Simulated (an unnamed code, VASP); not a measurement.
# CdO: VASP beside the unnamed code

Wanted: the spread between two codes on one cell, functional and k mesh. The cell is taken from a series of runs on this material, whose earlier steps may have relaxed, scaled, displaced or heated it; both programs get it as it stands.

Calculated with the unnamed code; plane waves, with VASP 6.6.1 beside it; LDA.

**1. Starting point**

The cell holds 2 atoms: 1 Cd and 1 O. Cell: a = 3.716 Å, b = 3.716 Å, c = 23.800 Å, α = 90.0°, β = 90.0°, γ = 120.0°. Vacuum lies along c.

As a file:

```cif
data_structure
_symmetry_space_group_name_H-M 'P 1'
_symmetry_Int_Tables_number 1
_cell_length_a 3.7160
_cell_length_b 3.7160
_cell_length_c 23.8000
_cell_angle_alpha 90.000
_cell_angle_beta 90.000
_cell_angle_gamma 120.000
_cell_volume 284.61
loop_
_atom_site_label
_atom_site_type_symbol
_atom_site_fract_x
_atom_site_fract_y
_atom_site_fract_z
_atom_site_occupancy
Cd1 Cd 0.33333 0.66667 0.42017 1
O2 O 0.66667 0.33333 0.42017 1
```

**2. VASP: zone-centre phonons, LDA, pair 1**

Second derivatives magnify differences that forces hide, and they need a tight electronic threshold.

Lines of VASP's logs that name or quote its potential files are left out.

Input file INCAR:

```
SYSTEM = CdO
PREC = Accurate
ENCUT = 600
EDIFF = 1E-08
NELM = 120
ISMEAR = 0
SIGMA = 0.01
LREAL = .FALSE.
ALGO = Normal
GGA = PW92
NBANDS = 15
LORBIT = 11
LWAVE = .FALSE.
LCHARG = .FALSE.
ISIF = 2
IBRION = 8
LASPH = .TRUE.
GGA_COMPAT = .FALSE.
EFERMI = MIDGAP
NELMDL = -8
KPAR = 2
```

Input file POSCAR:

```
CdO
1.0
    3.7159912428      0.0000000000      0.0000000000
   -1.8579956214      3.2181428165      0.0000000000
    0.0000000000      0.0000000000     23.8000000000
Cd O
1 1
Direct
    0.3333333333      0.6666666667      0.4201680672
    0.6666666666      0.3333333334      0.4201680672
```

Input file KPOINTS:

```
Automatic mesh
0
Gamma
9 9 1
0 0 0
```

The projector-augmented-wave data sets are Cd and O (LDA family, release 64).

The run is started by

```console
> mpirun -np 2 vasp_std
```

Numbers of over 12 decimals in the logs are rounded to 6 here.

Log:

```text
[banner, memory and clock lines left out]
running    2 mpi-ranks, on    1 nodes
 distrk:  each k-point on    1 cores,    2 groups
 distr:  one band on    1 cores,    1 groups

 POSCAR found type information on POSCAR CdO
 POSCAR found :  2 types and       2 ions
|                                                                             |
|               ----> ADVICE to this user running VASP <----                  |
|                                                                             |
|     You enforced a specific xc type in the INCAR file but a different       |
|     [... a line on the potential file left out ...]
|     I HOPE YOU KNOW WHAT YOU ARE DOING!                                     |
|                                                                             |

 LDA part: xc-table for (Slater(with rela. corr.)+PW92), standard interpolation
 POSCAR, INCAR and KPOINTS ok, starting setup
 FFT: planning ... GRIDC
 FFT: planning ... GRID_SOFT
 FFT: planning ... GRID
 WAVECAR not read
 entering main loop
       N       E                     dE             d eps       ncg     rms          rms(c)
DAV:   1     0.157068218439E+03    0.15707E+03   -0.64187E+03   360   0.938E+02
DAV:   2     0.102903101845E+02   -0.14678E+03   -0.13529E+03   509   0.227E+02
DAV:   3    -0.102259140609E+02   -0.20516E+02   -0.20198E+02   367   0.931E+01
DAV:   4    -0.107072074762E+02   -0.48129E+00   -0.48071E+00   402   0.156E+01
DAV:   5    -0.107112080185E+02   -0.40005E-02   -0.40003E-02   430   0.129E+00
DAV:   6    -0.107112643425E+02   -0.56324E-04   -0.56324E-04   437   0.149E-01
DAV:   7    -0.107112654654E+02   -0.11229E-05   -0.11228E-05   430   0.169E-02
DAV:   8    -0.107112654977E+02   -0.32275E-07   -0.32300E-07   458   0.257E-03    0.116E+01
DAV:   9    -0.852107166611E+01    0.21902E+01   -0.10732E+01   445   0.437E+01    0.847E+00
DAV:  10    -0.835238736512E+01    0.16868E+00   -0.12463E+00   360   0.972E+00    0.468E+00
DAV:  11    -0.828276965578E+01    0.69618E-01   -0.23826E-01   395   0.400E+00    0.648E-01
DAV:  12    -0.828026660768E+01    0.25030E-02   -0.96096E-03   423   0.794E-01    0.212E-01
DAV:  13    -0.828080697670E+01   -0.54037E-03   -0.15637E-03   395   0.374E-01    0.715E-02
DAV:  14    -0.828104897852E+01   -0.24200E-03   -0.19326E-04   423   0.906E-02    0.396E-02
[...]
DAV:  20    -0.828249981550E+01   -0.10022E-03   -0.83481E-06   374   0.783E-03    0.169E-03
DAV:  21    -0.828252017295E+01   -0.20357E-04   -0.94504E-07   432   0.431E-03    0.137E-03
DAV:  22    -0.828252794099E+01   -0.77680E-05   -0.27452E-07   430   0.242E-03    0.424E-04
DAV:  23    -0.828253188823E+01   -0.39472E-05   -0.11319E-07   423   0.113E-03    0.316E-04
DAV:  24    -0.828253278784E+01   -0.89961E-06   -0.23349E-08   354   0.682E-04    0.109E-04
DAV:  25    -0.828253292789E+01   -0.14006E-06   -0.18189E-09   292   0.270E-04    0.863E-05
DAV:  26    -0.828253298044E+01   -0.52541E-07   -0.95618E-10   285   0.146E-04    0.343E-05
DAV:  27    -0.828253298757E+01   -0.71334E-08   -0.95582E-11   292   0.721E-05
   1 F= -.82825330E+01 E0= -.82825330E+01  d E =0.000000E+00
 Linear response reoptimize wavefunctions to high precision
DAV:   1    -0.828253299085E+01   -0.32846E-08    0.42152E-11   278   0.379E-05
DAV:   2    -0.828253299085E+01    0.54570E-11    0.10011E-10   306   0.128E-05
 Linear response DOF=           4
 Linear response progress:
  Degree of freedom:   1/  4
       N       E                     dE             d eps       ncg     rms          rms(c)
RMM:   1    -0.432981965968E+00   -0.43298E+00   -0.22085E-01  2086   0.350E+00
RMM:   2    -0.430758919618E+00    0.22230E-02   -0.50996E-03  1964   0.505E-01    0.217E-01
RMM:   3    -0.430335064707E+00    0.42385E-03   -0.14069E-04  1898   0.851E-02    0.127E-01
RMM:   4    -0.429948489032E+00    0.38658E-03   -0.96750E-05  2197   0.734E-02    0.146E-02
RMM:   5    -0.429946788911E+00    0.17001E-05   -0.20845E-06  2173   0.979E-03    0.349E-03
RMM:   6    -0.429958463112E+00   -0.11674E-04   -0.28032E-07  2162   0.377E-03    0.880E-04
RMM:   7    -0.429963965756E+00   -0.55026E-05   -0.24527E-08  2208   0.815E-04    0.128E-04
RMM:   8    -0.429964203084E+00   -0.23733E-06   -0.12494E-08  2198   0.184E-04    0.745E-05
RMM:   9    -0.429963755907E+00    0.44718E-06   -0.19820E-08  2187   0.118E-04    0.131E-05
RMM:  10    -0.429963698771E+00    0.57136E-07   -0.11281E-08  2238   0.220E-05    0.785E-06
RMM:  11    -0.429963658794E+00    0.39977E-07    0.30039E-10  2231   0.179E-05    0.168E-06
RMM:  12    -0.429963658458E+00    0.33635E-09    0.57551E-09  2169   0.652E-06    0.870E-07
 first order change of Fermi-energy   0.54983E+00
 force on displaced ion       1 direction 1 :  -7.032   0.000   0.000
 Linear response progress:
  Degree of freedom:   2/  4
       N       E                     dE             d eps       ncg     rms          rms(c)
RMM:   1    -0.455544755034E+00   -0.45554E+00   -0.21036E-01   664   0.337E+00
RMM:   2    -0.456436518545E+00   -0.89176E-03   -0.28027E-03   604   0.409E-01    0.729E-02
RMM:   3    -0.455936947469E+00    0.49957E-03   -0.10908E-04   668   0.700E-02    0.390E-02
RMM:   4    -0.455473307991E+00    0.46364E-03   -0.81923E-05   674   0.533E-02    0.915E-03
RMM:   5    -0.455422362127E+00    0.50946E-04   -0.67398E-06   679   0.122E-02    0.363E-03
RMM:   6    -0.455459150718E+00   -0.36789E-04   -0.15390E-06   680   0.535E-03    0.200E-03
RMM:   7    -0.455505959841E+00   -0.46809E-04   -0.22570E-06   690   0.513E-03    0.103E-03
RMM:   8    -0.455507093040E+00   -0.11332E-05   -0.10883E-06   724   0.285E-03    0.376E-04
RMM:   9    -0.455507185513E+00   -0.92473E-07   -0.26009E-07   724   0.126E-03    0.313E-04
RMM:  10    -0.455510524817E+00   -0.33393E-05   -0.28535E-07   740   0.121E-03    0.111E-04
RMM:  11    -0.455511127313E+00   -0.60250E-06   -0.37165E-08   725   0.408E-04    0.803E-05
RMM:  12    -0.455510649495E+00    0.47782E-06   -0.56843E-08   741   0.489E-04    0.208E-05
RMM:  13    -0.455510883866E+00   -0.23437E-06   -0.63153E-09   722   0.124E-04    0.139E-05
RMM:  14    -0.455510756135E+00    0.12773E-06   -0.18551E-08   736   0.138E-04    0.606E-06
RMM:  15    -0.455510818216E+00   -0.62081E-07   -0.71931E-08   726   0.619E-05    0.383E-06
RMM:  16    -0.455510786020E+00    0.32196E-07   -0.12247E-08   724   0.450E-05    0.209E-06
RMM:  17    -0.455510827425E+00   -0.41404E-07   -0.11850E-08   670   0.268E-05    0.182E-06
RMM:  18    -0.455510799658E+00    0.27767E-07   -0.42174E-09   665   0.223E-05    0.142E-06
RMM:  19    -0.455510815139E+00   -0.15481E-07   -0.98121E-09   627   0.860E-06    0.358E-07
RMM:  20    -0.455510817636E+00   -0.24971E-08   -0.26018E-08   618   0.727E-06    0.195E-07
 first order change of Fermi-energy  -0.92927E-03
 force on displaced ion       1 direction 3 :   0.000   0.000  -2.321
 Linear response progress:
  Degree of freedom:   3/  4
       N       E                     dE             d eps       ncg     rms          rms(c)
RMM:   1    -0.354081903617E+00   -0.35408E+00    0.39867E-01  2410   0.361E+00
RMM:   2    -0.351497139651E+00    0.25848E-02   -0.63625E-03  1893   0.521E-01    0.241E-01
RMM:   3    -0.352161908439E+00   -0.66477E-03   -0.38986E-04  1867   0.123E-01    0.136E-01
RMM:   4    -0.353051163682E+00   -0.88926E-03   -0.29881E-04  1909   0.108E-01    0.148E-02
RMM:   5    -0.352954301916E+00    0.96862E-04   -0.11973E-05  1966   0.217E-02    0.337E-03
RMM:   6    -0.352924841608E+00    0.29460E-04   -0.61151E-07  1915   0.467E-03    0.105E-03
RMM:   7    -0.352930894644E+00   -0.60530E-05   -0.42240E-08  1984   0.120E-03    0.315E-04
RMM:   8    -0.352929505830E+00    0.13888E-05    0.24630E-08  2088   0.360E-04    0.946E-05
RMM:   9    -0.352929845583E+00   -0.33975E-06    0.75908E-08  2086   0.123E-04    0.425E-05
RMM:  10    -0.352930080222E+00   -0.23464E-06    0.47625E-08  2089   0.749E-05    0.118E-05
RMM:  11    -0.352930070559E+00    0.96633E-08    0.46323E-08  2135   0.241E-05    0.460E-06
 first order change of Fermi-energy  -0.54966E+00
 force on displaced ion       2 direction 1 :  -7.075  -0.000   0.000
 Linear response progress:
  Degree of freedom:   4/  4
       N       E                     dE             d eps       ncg     rms          rms(c)
RMM:   1    -0.385231248372E+00   -0.38523E+00    0.25868E-01   653   0.335E+00
RMM:   2    -0.380063828249E+00    0.51674E-02   -0.53295E-03   550   0.456E-01    0.121E-01
RMM:   3    -0.380707799457E+00   -0.64397E-03   -0.51297E-04   609   0.124E-01    0.674E-02
RMM:   4    -0.381657028778E+00   -0.94923E-03   -0.41502E-04   612   0.108E-01    0.125E-02
RMM:   5    -0.381637635050E+00    0.19394E-04   -0.24898E-05   645   0.262E-02    0.307E-03
RMM:   6    -0.381610479222E+00    0.27156E-04   -0.83227E-07   652   0.471E-03    0.177E-03
RMM:   7    -0.381579143822E+00    0.31335E-04   -0.38744E-06   690   0.682E-03    0.137E-03
RMM:   8    -0.381575407778E+00    0.37360E-05   -0.11495E-07   661   0.214E-03    0.632E-04
RMM:   9    -0.381580908906E+00   -0.55011E-05   -0.11764E-06   687   0.303E-03    0.338E-04
RMM:  10    -0.381576128199E+00    0.47807E-05   -0.15443E-07   690   0.975E-04    0.180E-04
RMM:  11    -0.381574876044E+00    0.12522E-05   -0.10219E-07   730   0.743E-04    0.117E-04
RMM:  12    -0.381576323810E+00   -0.14478E-05   -0.43614E-08   707   0.381E-04    0.646E-05
RMM:  13    -0.381575938636E+00    0.38517E-06   -0.63388E-08   741   0.426E-04    0.256E-05
RMM:  14    -0.381576170800E+00   -0.23216E-06   -0.18321E-07   733   0.176E-04    0.115E-05
RMM:  15    -0.381576090512E+00    0.80288E-07   -0.24233E-07   732   0.952E-05    0.582E-06
RMM:  16    -0.381576074702E+00    0.15810E-07   -0.19793E-07   726   0.582E-05    0.136E-06
RMM:  17    -0.381576047343E+00    0.27358E-07   -0.70170E-08   648   0.208E-05    0.734E-07
RMM:  18    -0.381576045997E+00    0.13461E-08   -0.47712E-08   626   0.108E-05    0.153E-07
 first order change of Fermi-energy   0.71572E-03
 force on displaced ion       2 direction 3 :  -0.000   0.000  -2.357
 Linear response finished
```

Parts of OUTCAR (step 2):

```text
ion  position               nearest neighbor table
   1  0.333  0.667  0.420-   2 2.15   2 2.15   2 2.15
   2  0.667  0.333  0.420-   1 2.15   1 2.15   1 2.15

  LATTYP: Found a hexagonal cell.
 ALAT       =     3.7159912428
 C/A-ratio  =     6.4047513691

 Subroutine GETGRP returns: Found 12 space group operations
 (whereof  6 operations were pure point group operations)

The static configuration has the point symmetry C_3v.
 The point group associated with its full space group is D_3h.

 Found     12 irreducible k-points:

   k-points           NKPTS =     12   k-points in BZ     NKDIM =     12   number of bands    NBANDS=     15

   dimension x,y,z NGX =    30 NGY =   30 NGZ =  192
   dimension x,y,z NGXF=    60 NGYF=   60 NGZF=  384

   ENCUT  =  600.0 eV  44.10 Ry    6.64 a.u.   7.42  7.42 47.53*2*pi/ulx,y,z

   NELECT =      18.0000    total number of electrons

 k-points in reciprocal lattice and weights: Automatic mesh
   0.00000000  0.00000000  0.00000000       0.012
   0.11111111  0.00000000  0.00000000       0.074
   0.22222222  0.00000000  0.00000000       0.074
   0.33333333  0.00000000  0.00000000       0.074
   0.44444444  0.00000000  0.00000000       0.074
   0.11111111  0.11111111  0.00000000       0.074
   0.22222222  0.11111111  0.00000000       0.148
   0.33333333  0.11111111  0.00000000       0.148
   0.44444444  0.11111111  0.00000000       0.074
   0.22222222  0.22222222  0.00000000       0.074
   0.33333333  0.22222222  0.00000000       0.148
   0.33333333  0.33333333  0.00000000       0.025

 average (electrostatic) potential at core
       1 -45.3443       2 -79.5121

  Total       -2.8248791     -2.8248791     -0.0528949      0.0000000      0.0000000     -0.0000000
  in kB      -15.9020639    -15.9020639     -0.2977605      0.0000000      0.0000000     -0.0000000
  external PRESSURE =     -10.7006294 kB  Pullay stress =       0.0000000 kB

  energy-cutoff  :      600.00
  volume of cell :      284.61
      direct lattice vectors                 reciprocal lattice vectors
     3.715991243  0.000000000  0.000000000     0.269107200  0.155369115  0.000000000
    -1.857995621  3.218142816  0.000000000     0.000000000  0.310738229  0.000000000
     0.000000000  0.000000000 23.800000000     0.000000000  0.000000000  0.042016807

 POSITION                                       TOTAL-FORCE (eV/Angst)
 -----------------------------------------------------------------------------------
     -0.00000      2.14543     10.00000        -0.000000     -0.000000     -0.000000
      1.85800      1.07271     10.00000         0.000000      0.000000      0.000000
 -----------------------------------------------------------------------------------
    total drift:                               -0.000000      0.000000     -0.000073

 Eigenvectors and eigenvalues of the dynamical matrix
 ----------------------------------------------------

   1 f  =   11.106499 THz    69.784193 2PiTHz  370.472937 cm-1    45.932769 meV
             X         Y         Z           dx          dy          dz
     -0.000000  2.145429 10.000000    -0.352064   -0.000000   -0.000000
      1.857996  1.072714 10.000000     0.935976   -0.000000   -0.000000

   2 f  =   11.106499 THz    69.784193 2PiTHz  370.472937 cm-1    45.932769 meV
             X         Y         Z           dx          dy          dz
     -0.000000  2.145429 10.000000     0.000000    0.352064    0.000000
      1.857996  1.072714 10.000000     0.000000   -0.935976    0.000000

   3 f  =    6.407172 THz    40.257448 2PiTHz  213.720249 cm-1    26.497922 meV
             X         Y         Z           dx          dy          dz
     -0.000000  2.145429 10.000000     0.000000   -0.000000   -0.350609
      1.857996  1.072714 10.000000     0.000000    0.000000    0.936522

   4 f/i=    0.010952 THz     0.068812 2PiTHz    0.365313 cm-1     0.045293 meV
             X         Y         Z           dx          dy          dz
     -0.000000  2.145429 10.000000     0.416267   -0.838315   -0.000000
      1.857996  1.072714 10.000000     0.156577   -0.315330   -0.000000

   5 f/i=    0.010952 THz     0.068812 2PiTHz    0.365313 cm-1     0.045293 meV
             X         Y         Z           dx          dy          dz
     -0.000000  2.145429 10.000000     0.838315    0.416267    0.000000
      1.857996  1.072714 10.000000     0.315330    0.156577    0.000000

   6 f/i=    0.016277 THz     0.102272 2PiTHz    0.542944 cm-1     0.067316 meV
             X         Y         Z           dx          dy          dz
     -0.000000  2.145429 10.000000     0.000000   -0.000000    0.936522
      1.857996  1.072714 10.000000     0.000000   -0.000000    0.350609

 ELASTIC MODULI CONTR FROM IONIC RELAXATION (kBar)
 Direction    XX          YY          ZZ          XY          YZ          ZX
 --------------------------------------------------------------------------------
 XX         -53.6683     53.6683     -0.0000      0.0000      0.0000      0.0000
 YY          53.6683    -53.6683      0.0000     -0.0000      0.0000      0.0000
 ZZ          -0.0000      0.0000     -0.0000     -0.0000      0.0000      0.0000
 XY           0.0000     -0.0000     -0.0000    -53.6683      0.0000      0.0000
 YZ           0.0000      0.0000      0.0000      0.0000      0.0000      0.0000
 ZX           0.0000      0.0000      0.0000      0.0000      0.0000      0.0000
 --------------------------------------------------------------------------------
```

(Continued in part 2 of 2.)

[Lines on the potential files, build, host, timing and source positions are cut from VASP's logs without a mark.]

[Logs are printed without paths, hosts, clocks, repeated set-up lines and the standing remarks that a program may print on its own settings, such as how far it seeks lower states.]

[Hosts, paths, dates, database ids (printed as entryN), source tags and the programs' standing remarks are cut or masked in the printed files.]

[VASP runs that did not converge can be left out without a line of their own.]
